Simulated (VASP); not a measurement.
Level of theory: PBE GGA, VASP's PBE PAW potentials (set 64) (plane waves; VASP 6.6.1).

A VASP calculation is set up with these files.

KPOINTS:
```
Automatic mesh
0
Gamma
7 7 4
0 0 0
```

**POSCAR**
```
ZrSe2
1
    1.9011286122    -3.2928515814    -0.0000000000
    1.9011286122     3.2928515814     0.0000000000
   -0.0000000000     0.0000000000     6.8133033583
Zr Se
1 2
Direct
  0.0000000000   0.0000000000   0.0000000000
  0.3333330000   0.6666670000   0.2322056582
  0.6666670000   0.3333330000   0.7677943418
```

**INCAR**
```
SYSTEM = ZrSe2
NELM = 100
EDIFF = 1E-6   # SCF stop (eV)
LASPH = .True.   # aspherical one-centre terms
GGA = PE   # PBE
LMAXMIX = 4   # l cut-off of mixed one-centre charges
PREC = Accurate
EDIFFG = -0.01   # ionic stop
NSW = 60   # most ionic steps
ENCUT = 520   # plane-wave cut-off (eV)
ISMEAR = 0
LWAVE = .False.
SIGMA = 0.05   # width (eV)
ALGO = Normal   # blocked Davidson
LCHARG = .False.
IBRION = 2
ISIF = 3   # ions, shape and volume
LREAL = .False.
```

POTCAR, in this order: Zr_sv Se (PBE.64 set). Program: vasp_std.

Without a dispersion term in the relaxation, distances and binding between the weakly bound layers, chains or molecules are unreliable, and so is what depends on them.

### Question
What does the run give for the energy per atom (σ→0)?

### Answer

```yaml
energy per atom (σ→0): -6.532 eV/atom
```

File OSZICAR:
```
...
DAV:   8    -0.195932317253E+02    0.25691E-02   -0.98497E-02  1256   0.196E+00    0.507E-01
DAV:   9    -0.195948904852E+02   -0.16588E-02   -0.88650E-03  1248   0.736E-01    0.231E-01
DAV:  10    -0.195952016451E+02   -0.31116E-03   -0.11263E-03  1304   0.270E-01    0.728E-02
DAV:  11    -0.195952214286E+02   -0.19783E-04   -0.65452E-05  1160   0.547E-02    0.245E-02
DAV:  12    -0.195952441919E+02   -0.22763E-04   -0.51516E-05  1040   0.444E-02    0.102E-02
DAV:  13    -0.195952480280E+02   -0.38361E-05   -0.35525E-06  1264   0.117E-02    0.269E-03
DAV:  14    -0.195952484293E+02   -0.40126E-06   -0.83788E-07   872   0.629E-03
   1 F= -.19595248E+02 E0= -.19595248E+02  d E =-.195952E+02
```

The compound is ZrSe2 in the 1T layered structure. It was relaxed first, which changed the volume by +13 %. The start is the result of an earlier pass.
